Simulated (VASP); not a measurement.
Wanted: the native input for a VASP 6.6.1 run.

- Task: single point
- Functional: PBE
- Dispersion: D3(BJ)
- Potentials or basis: VASP PAW PBE potentials, release 64 (Zr_sv, S, Se)
- Cutoff: 520 eV
- k mesh: 9 × 9 × 1
- Occupations: gaussian, width 0.05 eV
- Spin: no spin polarisation
- Dipole correction: yes
- Further INCAR settings: ALGO = Fast; EDIFF = 1e-07; NBANDS = 33

The structure of ZrSeS lies in POSCAR:

```
ZrSeS
1.0
    3.7015346297      0.0000000000      0.0000000000
   -1.8507673148      3.2056230224      0.0000000000
    0.0000000000      0.0000000000     23.5961113488
Zr S Se
2 2 2
Direct
    0.0000000000      0.0000000000      0.2605226801
   -0.3333333333      0.8333333333      0.5431139756
    0.3333333333      0.6666666667      0.3198855762
    0.0000000000      1.5000000000      0.6024768717
    0.6666666667      0.3333333333      0.1907093899
    0.3333333333      1.1666666667      0.4733006854
```

The cell was built by a generator and needn't be a form met in nature.

The cell isn't the ideal one: upper layer slid by (0/6, 3/6) of the cell.

The input as run:

INCAR

```
SYSTEM = ZrSeS
PREC = Accurate
ENCUT = 520
EDIFF = 1E-7
ISMEAR = 0
SIGMA = 0.05
LREAL = .FALSE.
LASPH = .TRUE.
NELM = 100
ALGO = Fast
ISIF = 2
LWAVE = .FALSE.
LCHARG = .TRUE.
LDIPOL = .TRUE.
IDIPOL = 3
DIPOL = 0.5 0.5 0.398
GGA = PE
IVDW = 12
LELF = .TRUE.
LVHAR = .TRUE.
LVACPOTAV = .TRUE.
NBANDS = 33
```

KPOINTS

```
Automatic mesh
0
G
  9 9 1
  0 0 0
```

Potentials or basis: VASP PAW PBE potentials, release 64 (Zr_sv, S, Se).

Run with:

```sh
$ cat potpaw_PBE.64/Zr_sv/POTCAR potpaw_PBE.64/S/POTCAR potpaw_PBE.64/Se/POTCAR > POTCAR
$ mpirun -np 1 vasp_std > vasp.out
```

It gave:

```json
{
  "Largest force": "0.091 eV/Å",
  "Band gap on the k mesh": "0.56 eV, indirect (least direct gap 1.19 eV)",
  "Dispersion energy per atom": "-0.295 eV",
  "Ionisation potential of the upper face": "5.71 eV"
}
```

Wall time 4.6 min on 1 thread of Intel(R) Xeon(R) 6975P-C (Granite Rapids), on a shared host, peak memory 0.48 GiB.
